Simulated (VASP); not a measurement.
A 71-atom supercell of ZnO (wurtzite) holds Li on the Zn site with a neighbouring O vacancy in charge state +0. It is relaxed twice, with the total moment held at 1 and at 3 μB. The numbers are results of PBE GGA, VASP's PBE PAW potentials (set 64) (plane waves; VASP 6.6.1), not measurements. Numerical set-up: PREC = Normal, LREAL = Auto, ISYM = 0, EDIFF = 1E-5, 400 eV cut-off, 1×1×1 Γ-centred mesh, Gaussian smearing of 0.050 eV, potentials Zn O Li.

The supercell is sampled at Γ alone, which is coarse: total energies, pressure and levels can be off, energies of defects by several tenths of an eV.

**Question.** Which spin state lies lower, and by how much?

**Answer.** The state with 1 μB lies lower, by 1.99 eV.

The cell is a supercell with a defect, built from ZnO (wurtzite).
